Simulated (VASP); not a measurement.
VASP runs on Ga2O3 (space group R-3c) share one base input (LDA (Ceperley-Alder, Perdew-Zunger), plane waves, VASP's LDA PAW potentials (set 64)) and change the settings named in each case.

POSCAR:
```
Ga2O3
1
    2.5244370000     1.4574840000     4.5297310000
   -2.5244370000     1.4574840000     4.5297310000
    0.0000000000    -2.9149680000     4.5297310000
Ga O
4 6
Direct
  0.8555900000   0.8555900000   0.8555900000
  0.1444100000   0.1444100000   0.1444100000
  0.6444100000   0.6444100000   0.6444100000
  0.3555900000   0.3555900000   0.3555900000
  0.7500000000   0.4468400000   0.0531600000
  0.2500000000   0.5531600000   0.9468400000
  0.0531600000   0.7500000000   0.4468400000
  0.9468400000   0.2500000000   0.5531600000
  0.4468400000   0.0531600000   0.7500000000
  0.5531600000   0.9468400000   0.2500000000
```

INCAR:
```
! general
SYSTEM   =  Ga2O3
PREC     =  Accurate
ENCUT    =  400
LREAL    =  .FALSE.
LASPH    =  .TRUE.

! electronic loop
EDIFF    =  1E-6
NELM     =  100
ALGO     =  Normal
LMAXMIX  =  4

! smearing
ISMEAR   =  0
SIGMA    =  0.01

! ions
ISIF     =  2

! output
LWAVE    =  .FALSE.
LCHARG   =  .FALSE.
```

### KPOINTS
```
Automatic
0
gamma
6 6 6
0.5 0.5 0.5
```

POTCAR, in this order: Ga_d O (LDA.64 set). Program: vasp_std.

The input is changed, and against the base run the pressure rises by 13.07 GPa; the largest force increases by 0.017 eV/Å; the band gap rises by 0.05 eV. What was changed between the two runs?
(A) NBANDS = 44
(B) GGA = PE, GGA_COMPAT = .FALSE., LNONCOLLINEAR = .TRUE., LSORBIT = .TRUE., MAGMOM = 0.0 0.0 0.0 0.0 0.0 0.0 0.0 0.0 0.0 0.0 0.0 0.0 0.0 0.0 0.0 0.0 0.0 0.0 0.0 0.0 0.0 0.0 0.0 0.0 0.0 0.0 0.0 0.0 0.0 0.0, POTCAR Ga_d O (PBE.64 set), program vasp_ncl
(C) KPOINTS 8×8×8 Γ-centred mesh shifted by (0.5, 0.5, 0.5)
(D) KPOINTS 6×6×6 Γ-centred mesh

B, GGA = PE, GGA_COMPAT = .FALSE., LNONCOLLINEAR = .TRUE., LSORBIT = .TRUE., MAGMOM = 0.0 0.0 0.0 0.0 0.0 0.0 0.0 0.0 0.0 0.0 0.0 0.0 0.0 0.0 0.0 0.0 0.0 0.0 0.0 0.0 0.0 0.0 0.0 0.0 0.0 0.0 0.0 0.0 0.0 0.0, POTCAR Ga_d O (PBE.64 set), program vasp_ncl

At this cut-off the stress carries a Pulay error, which pulls relaxed volumes low.

The structure comes from a computed database's Ga2O3 entry; how it stands against other phases isn't given here. The cell was not relaxed at this level, and it may have been scaled.
